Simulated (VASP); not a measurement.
# SbAs (zincblende type) (F-43m) in VASP: further runs

The runs below take SbAs (zincblende type) through single point, relaxation of cell and atoms, with PBEsol.

Everything below comes from runs of VASP 6.6.1. Logs are shortened: lines on timing, memory, paths and dates and some standing lists are left out, and cuts for length are marked.

### Step 1. The cell of the first run

It takes space group F-43m (No. 216, cubic). Conventional cell: a = 6.429 Å, b = 6.429 Å, c = 6.429 Å, α = 90.00°, β = 90.00°, γ = 90.00°. Sb (site symmetry -43m) has 4 As at 2.78 Å within 3.7 Å. Within 3.7 Å of As (site symmetry -43m) lie 4 Sb at 2.78 Å.

### Step 2. Single point, PBEsol

INCAR

```
SYSTEM = SbAs
PREC     = Accurate       ! precision mode
ENCUT    = 520            ! plane-wave cutoff, eV
EDIFF    = 1E-6           ! SCF threshold, eV
ISMEAR   = -1             ! smearing method
SIGMA    = 0.1            ! smearing width, eV
LREAL    = .FALSE.        ! projectors in reciprocal space
LASPH    = .TRUE.         ! aspherical terms in the spheres
NELM     = 100            ! most SCF steps
ALGO     = Normal         ! electronic algorithm
ISIF     = 2              ! what is computed and relaxed
LWAVE    = .FALSE.        ! write WAVECAR
LCHARG   = .FALSE.        ! write CHGCAR
GGA      = PS             ! functional
NBANDS   = 12             ! bands
```

KPOINTS

```
Automatic mesh
0
G
  12 12 12
  0 0 0
```

POSCAR

```
SbAs
1.0
    0.0000000000      3.2146490509      3.2146490509
    3.2146490509      0.0000000000      3.2146490509
    3.2146490509      3.2146490509      0.0000000000
Sb As
1 1
Direct
    0.0000000000      0.0000000000      0.0000000000
    0.2500000000      0.2500000000      0.2500000000
```

Potentials or basis: VASP PAW PBE potentials, release 64 (Sb, As).

Command:

```console
$ cat potpaw_PBE.64/Sb/POTCAR potpaw_PBE.64/As/POTCAR > POTCAR
$ mpirun -np 1 vasp_std > vasp.out
```

OUTCAR:

```text
SYSTEM = SbAs
   PREC = Accurate
   ENCUT = 520
   EDIFF = 1E-6
   ISMEAR = -1
   LREAL = .FALSE.
   LASPH = .TRUE.
   NELM = 100
   ISIF = 2
   GGA = PS

 ion  position               nearest neighbor table
   1  0.000  0.000  0.000-   2 2.78   2 2.78   2 2.78   2 2.78
   2  0.250  0.250  0.250-   1 2.78   1 2.78   1 2.78   1 2.78

  LATTYP: Found a face centered cubic cell.
 ALAT       =     6.4292981018

  Lattice vectors:

 A1 = (   0.0000000000,   3.2146490509,   3.2146490509)
 A2 = (   3.2146490509,   0.0000000000,   3.2146490509)
 A3 = (   3.2146490509,   3.2146490509,   0.0000000000)

Analysis of symmetry for initial positions (statically):
=====================================================================
 Subroutine PRICEL returns:
 Original cell was already a primitive cell.

 Routine SETGRP: Setting up the symmetry group for a
 face centered cubic supercell.

 Subroutine GETGRP returns: Found 24 space group operations
 (whereof 24 operations were pure point group operations)
 out of a pool of 48 trial point group operations.

The static configuration has the point symmetry T_d .

Analysis of symmetry for dynamics (positions and initial velocities):
=====================================================================
 Subroutine PRICEL returns:
 Original cell was already a primitive cell.

 Routine SETGRP: Setting up the symmetry group for a
 face centered cubic supercell.

 Subroutine GETGRP returns: Found 24 space group operations
 (whereof 24 operations were pure point group operations)
 out of a pool of 48 trial point group operations.

The dynamic configuration has the point symmetry T_d .

 Subroutine INISYM returns: Found 24 space group operations
 (whereof 24 operations are pure point group operations),
 and found     1 'primitive' translations

----------------------------------------------------------------------------------------

                                     Primitive cell

  volume of cell :      66.4402

  direct lattice vectors                    reciprocal lattice vectors
     0.000000000  3.214649051  3.214649051    -0.155537974  0.155537974  0.155537974
     3.214649051  0.000000000  3.214649051     0.155537974 -0.155537974  0.155537974
     3.214649051  3.214649051  0.000000000     0.155537974  0.155537974 -0.155537974

  length of vectors
     4.546200286  4.546200286  4.546200286     0.269399673  0.269399673  0.269399673

  position of ions in fractional coordinates (direct lattice)
     0.000000000  0.000000000  0.000000000
     0.250000000  0.250000000  0.250000000

  ion indices of the primitive-cell ions
   primitive index   ion index
                 1           1
                 2           2

----------------------------------------------------------------------------------------

 KPOINTS: Automatic mesh

Automatic generation of k-mesh.
 Grid dimensions read from file:
 generate k-points for:   12   12   12

 Generating k-lattice:

  Cartesian coordinates                     Fractional coordinates (reciprocal lattice)
    -0.012961498  0.012961498  0.012961498     0.083333333  0.000000000  0.000000000
     0.012961498 -0.012961498  0.012961498     0.000000000  0.083333333  0.000000000
     0.012961498  0.012961498 -0.012961498     0.000000000  0.000000000  0.083333333

  Length of vectors
     0.022449973  0.022449973  0.022449973

  Shift w.r.t. Gamma in fractional coordinates (k-lattice)
     0.000000000  0.000000000  0.000000000

 Subroutine IBZKPT returns following result:
 ===========================================

 Found     72 irreducible k-points:

 Following reciprocal coordinates:
            Coordinates               Weight
  0.000000  0.000000  0.000000      1.000000
  0.083333  0.000000  0.000000      8.000000
  0.166667  0.000000  0.000000      8.000000
  0.250000  0.000000  0.000000      8.000000
  0.333333  0.000000  0.000000      8.000000
  0.416667  0.000000  0.000000      8.000000
[... 16 lines left out ...]
  0.500000  0.166667  0.000000     24.000000
 -0.416667  0.166667  0.000000     24.000000
 [... further k-points ...]
   k-points           NKPTS =     72   k-points in BZ     NKDIM =     72   number of bands    NBANDS=     12
   number of dos      NEDOS =    301   number of ions     NIONS =      2
   total plane-waves  NPLWV =  46656
   dimension x,y,z NGX =    36 NGY =   36 NGZ =   36
   dimension x,y,z NGXF=    72 NGYF=   72 NGZF=   72
   ions per type =               1   1
   NGX,Y,Z   is equivalent  to a cutoff of  13.16, 13.16, 13.16 a.u.
   NGXF,Y,Z  is equivalent  to a cutoff of  26.33, 26.33, 26.33 a.u.
 SYSTEM =  SbAs
   PREC   = accura    normal or accurate (medium, high low for compatibility)
   ISTART =      0    job   : 0-new  1-cont  2-samecut
   ICHARG =      2    charge: 1-file 2-atom 10-const
   ISPIN  =      1    spin polarized calculation?
   LNONCOLLINEAR =      F non collinear calculations
   LSORBIT =      F    spin-orbit coupling
   LASPH  =      T    aspherical Exc in radial PAW
   ENCUT  =  520.0 eV  38.22 Ry    6.18 a.u.   8.45  8.45  8.45*2*pi/ulx,y,z
   NELM   =    100;   NELMIN=  2; NELMDL= -5     # of ELM steps
   EDIFF  = 0.1E-05   stopping-criterion for ELM
   LREAL  =      F    real-space projection
   EDIFFG = 0.1E-04   stopping-criterion for IOM
   NSW    =      0    number of steps for IOM
   IBRION =     -1    ionic relax: 0-MD 1-quasi-New 2-CG
   NFREE  =      0    steps in history (QN), initial steepest desc. (CG)
   ISIF   =      2    stress and relaxation
   ISYM   =      2    0-nonsym 1-usesym 2-fastsym
   POTIM  = 0.5000    time-step for ionic-motion
   TEBEG  =    0.0;   TEEND  =   0.0 temperature during run
   PSTRESS=    0.0 pullay stress
   NELECT =      10.0000    total number of electrons
   NUPDOWN=      -1.0000    fix difference up-down
   EMIN   =  10.00;   EMAX   =-10.00  energy-range for DOS
   EFERMI =   0.00;   METHOD = LEGACY
   ISMEAR =    -1;   SIGMA  =   0.10  broadening in eV -4-tet -1-fermi 0-gaus
   EFERMI_NEDOS =   21; number of points for ismear=-14 and -15
   IALGO  =     38    algorithm
   IMIX   =      4    mixing-type and parameters
     AMIX     =   0.40;   BMIX     =  1.00
     AMIX_MAG =   1.60;   BMIX_MAG =  1.00
  volume/ion in A,a.u.               =      33.22       224.18
  Fermi-wavevector in a.u.,A,eV,Ry     =   0.870826  1.645622 10.317808  0.758337
  Thomas-Fermi vector in A             =   1.989846
   LORBIT       =      0    0 simple, 1 ext, 2 COOP (PROOUT), +10 PAW based schemes
   GGA     = PS    functional components
   LHFCALC =     F    Hartree Fock is set to
   AEXX    =    0.0000 exact exchange contribution
   IVDW    =     0    specifies the selected vdW correction
   LEPSILON=     F    determine dielectric tensor
   LRPA    =     F    only Hartree local field effects (RPA)
 non-spin polarized calculation
  energy-cutoff  :      520.00
  volume of cell :       66.44
 maximum number of plane-waves:      1820
 NGX is ok and might be reduce to    36
   NGX = 17   NGY = 17   NGZ = 17

 number of electron      10.0000001 magnetization

 Free energy of the ion-electron system (eV)
  ---------------------------------------------------
  ext. energy  EPLUGINS =         0.00000000
  ---------------------------------------------------
  free energy    TOTEN  =        -8.95278958 eV

  energy without entropy =       -8.92244656  energy(sigma->0) =       -8.93761807

 E-fermi :   3.9277     XC(G=0):  -8.6191

 val. band max:        3.9174421210   @ k =  -0.3333   0.3333   0.1667
 cond. band min:       3.9380869544   @ k =   0.1667   0.1667   0.0000
 fundamental gap:      0.0206448334
 Fermi energy:         3.9276658589

 k-point     1 :       0.0000    0.0000    0.0000
  band No.  band energies     occupation
      1      -8.9624      2.00000
      2      -1.5148      2.00000
      3       1.9311      2.00000
      4       1.9311      2.00000
      5       1.9311      2.00000
      6       4.5702      0.00324
      7       4.5702      0.00324
      8       4.5702      0.00324
      9       8.2378      0.00000
     10      11.0490      0.00000
     11      11.0490      0.00000
     12      12.3371      0.00000

 k-point     2 :       0.0833    0.0000    0.0000
  band No.  band energies     occupation
      1      -8.9076      2.00000
      2      -1.7848      2.00000
      3       1.8435      2.00000
      4       1.8435      2.00000
      5       1.9723      2.00000
      6       4.6877      0.00100
      7       4.6973      0.00091
      8       4.6973      0.00091
      9       8.5421      0.00000
     10      10.7297      0.00000
     11      10.7297      0.00000
     12      12.0675      0.00000

 k-point     3 :       0.1667    0.0000    0.0000
  band No.  band energies     occupation
      1      -8.7470      2.00000
      2      -2.4351      2.00000
      3       1.6378      2.00000
      4       1.6378      2.00000
      5       1.9516      2.00000
      6       4.9992      0.00004
      7       4.9992      0.00004
      8       5.1413      0.00001
      9       9.2454      0.00000
     10      10.3570      0.00000
     11      10.3570      0.00000
     12      11.6984      0.00000

 k-point     4 :       0.2500    0.0000    0.0000
  band No.  band energies     occupation
      1      -8.4951      2.00000
      2      -3.2201      2.00000
      3       1.4090      2.00000
      4       1.4090      2.00000
      5       1.8002      2.00000
      6       5.3223      0.00000
      7       5.3223      0.00000
      8       5.9452      0.00000
      9       9.7605      0.00000
     10      10.2783      0.00000
     11      10.2783      0.00000
     12      11.8475      0.00000

 k-point     5 :       0.3333    0.0000    0.0000
  band No.  band energies     occupation
      1      -8.1860      2.00000
      2      -3.9712      2.00000
      3       1.2180      2.00000
      4       1.2180      2.00000
      5       1.6192      2.00000
      6       5.5522      0.00000
      7       5.5522      0.00000
      8       6.9465      0.00000
      9       9.7943      0.00000
     10      10.5824      0.00000
     11      10.5824      0.00000
     12      12.3155      0.00000
[... 228 lines left out ...]
      1      -8.2047      2.00000
      2      -3.8279      2.00000
      3       0.5274      2.00000
      4       0.8109      2.00000
      5       3.1152      1.99941
      6       4.3822      0.02101
      7       6.3771      0.00000
      8       6.5585      0.00000
      9       9.2523      0.00000
     10      10.7991      0.00000
     11      11.5502      0.00000
     12      12.8782      0.00000

 k-point    22 :       0.4167    0.1667    0.0000
  band No.  band energies     occupation
      1      -7.8923      2.00000
      2      -4.4399      2.00000
      3       0.1834      2.00000
      4       0.7264      2.00000
      5       2.9993      1.99981
      6       4.9527      0.00007
      7       6.4769      0.00000
      8       6.9233      0.00000
      9       9.9405      0.00000
     10      10.8418      0.00000
     11      11.9506      0.00000
     12      12.5179      0.00000

 k-point    23 :       0.5000    0.1667    0.0000
  band No.  band energies     occupation
      1      -7.6402      2.00000
      2      -4.8652      2.00000
      3      -0.0569      2.00000
      4       0.7370      2.00000
      5       2.8972      1.99993
      6       5.3836      0.00000
      7       6.4149      0.00000
      8       7.4187      0.00000
      9      10.1557      0.00000
     10      10.9721      0.00000
     11      11.8659      0.00000
     12      12.1003      0.00000

 k-point    24 :      -0.4167    0.1667    0.0000
  band No.  band energies     occupation
      1      -7.6010      2.00000
      2      -4.9268      2.00000
      3      -0.1629      2.00000
      4       0.8403      2.00000
      5       2.8417      1.99996
      6       5.6263      0.00000
      7       6.2443      0.00000
      8       7.6650      0.00000
      9       9.8541      0.00000
     10      10.9466      0.00000
     11      11.2442      0.00000
     12      12.5357      0.00000

 [... further k-points ...]

------------------------ aborting loop because EDIFF is reached ----------------------------------------

  FORCE on cell =-STRESS in cart. coord.  units (eV):
  Direction    XX          YY          ZZ          XY          YZ          ZX
  --------------------------------------------------------------------------------------
  -------------------------------------------------------------------------------------
  Total        0.0574563      0.0574563      0.0574563      0.0000000      0.0000000      0.0000000
  in kB        1.3855341      1.3855341      1.3855341      0.0000000      0.0000000      0.0000000
  external PRESSURE =       1.3855341 kB  Pullay stress =       0.0000000 kB

 VOLUME and BASIS-vectors are now :
 -----------------------------------------------------------------------------
  energy-cutoff  :      520.00
  volume of cell :       66.44
      direct lattice vectors                 reciprocal lattice vectors
     0.000000000  3.214649051  3.214649051    -0.155537974  0.155537974  0.155537974
     3.214649051  0.000000000  3.214649051     0.155537974 -0.155537974  0.155537974
     3.214649051  3.214649051  0.000000000     0.155537974  0.155537974 -0.155537974

 POSITION                                       TOTAL-FORCE (eV/Angst)
 -----------------------------------------------------------------------------------
      0.00000      0.00000      0.00000         0.000000      0.000000      0.000000
      1.60732      1.60732      1.60732        -0.000000     -0.000000     -0.000000
 -----------------------------------------------------------------------------------
    total drift:                                0.000000      0.000000      0.000000

  FREE ENERGIE OF THE ION-ELECTRON SYSTEM (eV)
  ---------------------------------------------------
  free  energy   TOTEN  =        -8.9527895823 eV

  energy  without entropy=       -8.9224465638  energy(sigma->0) =       -8.93761807
```

Run time: 91 s. Hardware: 1 thread of Intel Xeon 8259CL, shared host; peak memory 0.24 GiB.

What came out:

| Property | Result |
| --- | --- |
| Free energy | -8.9528 eV |
| Pressure | 0.1 GPa |
| Band gap on the k mesh | zero (bands 5 and 6 overlap by 1.41 eV) |

Caveat: the PAW data sets were made with another functional, which shifts forces and pressure a little; spin-orbit coupling is left out, which moves the levels of the heavy elements.

### Step 3. Relaxation of cell and atoms, PBEsol

This run uses another cell than the first one, of 29.82 Å³/atom.

INCAR

```
PREC = Accurate
ENCUT = 600
EDIFF = 1E-6
ISMEAR = -1
SIGMA = 0.1
LREAL = F
LASPH = T
NELM = 100
ALGO = Normal
ISIF = 3
LWAVE = F
LCHARG = F
GGA = PS
IBRION = 2
NSW = 60
EDIFFG = -0.005
```

KPOINTS

```
regular mesh
0
Gamma
  12 12 12
```

POSCAR

```
SbAs
1.0
    0.0000000000      3.1010058871      3.1010058871
    3.1010058871      0.0000000000      3.1010058871
    3.1010058871      3.1010058871      0.0000000000
Sb As
1 1
Direct
    0.0000000000      0.0000000000      0.0000000000
    0.2500000000      0.2500000000      0.2500000000
```

Potentials or basis: VASP PAW PBE potentials, release 64 (Sb, As).

Command:

```console
$ cat potpaw_PBE.64/Sb/POTCAR potpaw_PBE.64/As/POTCAR > POTCAR
$ mpirun -np 1 vasp_std > vasp.out
```

Run time: 2.5 min. Hardware: 1 thread of Intel Xeon 8259CL, shared host; peak memory 0.26 GiB.

Results (log left out):

* Free energy: -8.9528 eV
* Relaxed volume: 33.31 Å³/atom
* Relaxed cell: a = 4.550 Å, b = 4.550 Å, c = 4.550 Å, α = 60.00°, β = 60.00°, γ = 60.00°
* Space group after relaxing (to 0.1 Å): F-43m (No. 216)
* Energy gained by relaxing: 59.6 meV/atom
* Ionic steps: 3
* Pressure after relaxing: 0.0 GPa
* Band gap on the k mesh: zero (bands 5 and 6 overlap by 1.41 eV)

The path:
```
step  energy change (eV)  largest force (eV/Å)  pressure (GPa)  volume (Å³)
   1              0.0000                0.0000            6.00        59.64
   2             -0.1006                0.0000           -1.82        69.81
   3             -0.1192                0.0000            0.02        66.61
```

Final structure:
```xyz
2
Lattice="0.0000 3.2174 3.2174 3.2174 0.0000 3.2174 3.2174 3.2174 0.0000" Properties=species:S:1:pos:R:3 pbc="T T T"
Sb    0.0000    0.0000    0.0000
As    1.6087    1.6087    1.6087
```

Levels at points of the mesh, in eV from the Fermi level:
| k point | band 1 | band 2 | band 3 | band 4 | band 5 | band 6 | band 7 | band 8 | band 9 |
| --- | --- | --- | --- | --- | --- | --- | --- | --- | --- |
| (0.00, 0.00, 0.00) | -12.87 | -5.45 | -1.99 | -1.99 | -1.99 | 0.64 | 0.64 | 0.64 | 4.31 |
| (0.50, 0.00, 0.00) | -11.68 | -8.69 | -2.87 | -2.87 | -2.48 | 1.77 | 1.77 | 4.40 | 6.17 |
| (0.50, 0.50, 0.00) | -10.91 | -9.58 | -3.87 | -3.87 | -0.74 | -0.50 | 4.82 | 4.82 | 6.39 |

Caveat: the PAW data sets were made with another functional, which shifts forces and pressure a little; spin-orbit coupling is left out, which moves the levels of the heavy elements.
